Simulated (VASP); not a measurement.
Level of theory: revTPSS meta-GGA, VASP's PBE PAW potentials (set 64) (plane waves; VASP 6.6.1).

Input for VASP

**POSCAR**
```
KMgF3
1
    4.0016740819     0.0000000000     0.0000000000
    0.0000000000     4.0016740819    -0.0000000000
    0.0000000000     0.0000000000     4.0016740819
K Mg F
1 1 3
Direct
  0.0000000000   0.0000000000   0.0000000000
  0.5000000000   0.5000000000   0.5000000000
  0.5000000000   0.0000000000   0.5000000000
  0.0000000000   0.5000000000   0.5000000000
  0.5000000000   0.5000000000   0.0000000000
```

File KPOINTS:
```
Automatic mesh
0
Gamma
6 6 6
0 0 0
```

INCAR:
```
# general
SYSTEM =KMgF3
PREC   =Accurate
ENCUT  =520
LREAL  =.FALSE.
LASPH  =.TRUE.

# electronic loop
EDIFF  =1E-7
NELM   =100
ALGO   =Normal
LMIXTAU=.TRUE.

# smearing
ISMEAR =-5

# functional
METAGGA=RTPSS

# ions
ISIF   =2

# output
LWAVE  =.FALSE.
LCHARG =.FALSE.
LORBIT =11
NEDOS  =601

# other
LEFG   =.TRUE.
```

**KPOINTS_OPT**
```
k-points along high-symmetry lines
10
Line-mode
Reciprocal
  0.000000   0.000000   0.000000 ! GAMMA
  0.000000   0.500000   0.000000 ! X

  0.000000   0.500000   0.000000 ! X
  0.500000   0.500000   0.000000 ! M

  0.500000   0.500000   0.000000 ! M
  0.000000   0.000000   0.000000 ! GAMMA

  0.000000   0.000000   0.000000 ! GAMMA
  0.500000   0.500000   0.500000 ! R

  0.500000   0.500000   0.500000 ! R
  0.000000   0.500000   0.000000 ! X

  0.500000   0.500000   0.500000 ! R
  0.500000   0.500000   0.000000 ! M
```

POTCAR, in this order: K_sv Mg F (PBE.64 set). Program: vasp_std.

The resulting files:

**OSZICAR**
```
       N       E                     dE             d eps       ncg     rms          rms(c)
DAV:   1     0.354826300266E+03    0.35483E+03   -0.19042E+04   816   0.192E+03
DAV:   2     0.607123771681E+01   -0.34876E+03   -0.33543E+03  1284   0.522E+02
DAV:   3    -0.180775955633E+02   -0.24149E+02   -0.24020E+02   960   0.138E+02
DAV:   4    -0.193398275229E+02   -0.12622E+01   -0.12581E+01  1460   0.355E+01
DAV:   5    -0.193547606287E+02   -0.14933E-01   -0.14917E-01   940   0.302E+00    0.117E+02
DAV:   6    -0.291486180674E+02   -0.97939E+01   -0.26139E+02   800   0.233E+02    0.452E+01
DAV:   7    -0.315381268862E+02   -0.23895E+01   -0.34620E+00  1132   0.143E+01    0.303E+01
DAV:   8    -0.316307515502E+02   -0.92625E-01   -0.89751E+00   928   0.216E+01    0.117E+01
DAV:   9    -0.312884618749E+02    0.34229E+00   -0.51291E+00   924   0.178E+01    0.169E+01
DAV:  10    -0.314528058606E+02   -0.16434E+00   -0.22468E+00   824   0.123E+01    0.478E+00
DAV:  11    -0.313250748624E+02    0.12773E+00   -0.78145E-01   816   0.901E+00    0.653E-01
DAV:  12    -0.313299368806E+02   -0.48620E-02   -0.18435E-02  1264   0.114E+00    0.825E-01
DAV:  13    -0.313294694037E+02    0.46748E-03   -0.49040E-04   912   0.205E-01    0.913E-01
DAV:  14    -0.313297057092E+02   -0.23631E-03   -0.42164E-03  1092   0.574E-01    0.818E-02
DAV:  15    -0.313293147409E+02    0.39097E-03   -0.84643E-04   952   0.264E-01    0.141E-01
DAV:  16    -0.313298114325E+02   -0.49669E-03   -0.62736E-04   928   0.241E-01    0.737E-02
DAV:  17    -0.313298426624E+02   -0.31230E-04   -0.58087E-05  1052   0.731E-02    0.288E-02
DAV:  18    -0.313298604668E+02   -0.17804E-04   -0.17300E-05   952   0.344E-02    0.777E-03
DAV:  19    -0.313298647096E+02   -0.42427E-05   -0.93452E-06   960   0.344E-02    0.214E-03
DAV:  20    -0.313298665703E+02   -0.18608E-05   -0.99743E-07  1232   0.931E-03    0.412E-03
DAV:  21    -0.313298664273E+02    0.14303E-06   -0.60896E-08   652   0.318E-03    0.165E-03
DAV:  22    -0.313298664094E+02    0.17933E-07   -0.52786E-08   588   0.286E-03
   1 F= -.31329866E+02 E0= -.31329866E+02  d E =0.000000E+00
       N       E                     dE             ncg
       N       E                     dE             ncg
       N       E                     dE             ncg
```

**OUTCAR**
```
------------------------ aborting loop because EDIFF is reached ----------------------------------------
  FORCE on cell =-STRESS in cart. coord.  units (eV):
  Direction    XX          YY          ZZ          XY          YZ          ZX
  --------------------------------------------------------------------------------------
  Total        0.0486636      0.0486636      0.0486636      0.0000000      0.0000000     -0.0000000
  in kB        1.2167161      1.2167161      1.2167161      0.0000000      0.0000000     -0.0000000
  external PRESSURE =       1.2167161 kB  Pullay stress =       0.0000000 kB
  volume of cell :       64.08
      direct lattice vectors                 reciprocal lattice vectors
     4.001674082  0.000000000  0.000000000     0.249895414  0.000000000  0.000000000
     0.000000000  4.001674082  0.000000000     0.000000000  0.249895414  0.000000000
     0.000000000  0.000000000  4.001674082     0.000000000  0.000000000  0.249895414
 POSITION                                       TOTAL-FORCE (eV/Angst)
 -----------------------------------------------------------------------------------
      0.00000      0.00000      0.00000         0.000000      0.000000      0.000000
      2.00084      2.00084      2.00084         0.000000      0.000000      0.000000
      2.00084      0.00000      2.00084         0.000000      0.000000      0.000000
      0.00000      2.00084      2.00084         0.000000      0.000000      0.000000
      2.00084      2.00084      0.00000         0.000000      0.000000      0.000000
 -----------------------------------------------------------------------------------
    total drift:                                0.000000      0.000000     -0.000000
  FREE ENERGIE OF THE ION-ELECTRON SYSTEM (eV)
  ---------------------------------------------------
  free  energy   TOTEN  =       -31.3298664094 eV

  energy  without entropy=      -31.3298664094  energy(sigma->0) =      -31.32986641

 total charge

# of ion       s       p       d       tot
------------------------------------------
    1        1.953   5.559   0.026   7.538
    2        0.124   0.155   0.075   0.354
    3        1.692   4.387   0.000   6.079
    4        1.692   4.387   0.000   6.079
    5        1.692   4.387   0.000   6.079
--------------------------------------------------
tot          7.154  18.874   0.101  26.129

 Electric field gradients after diagonalization (V/A^2)
 (convention: |V_zz| > |V_xx| > |V_yy|)
----------------------------------------------------------------------
 ion       V_xx      V_yy      V_zz     asymmetry (V_yy - V_xx)/ V_zz
----------------------------------------------------------------------
   1      -0.000     0.000     0.000       0.929
   2      -0.000     0.000     0.000       0.541
   3     -22.882   -22.882    45.765       0.000
   4     -22.882   -22.882    45.765       0.000
   5     -22.882   -22.882    45.765       0.000
```
(Selected blocks of OUTCAR.)

The compound is KMgF3 in the cubic perovskite structure. It was relaxed first. K and Mg sit on cubic sites, where the electric field gradient is zero by symmetry, so their printed asymmetries are numerical noise; only those of F have a meaning.
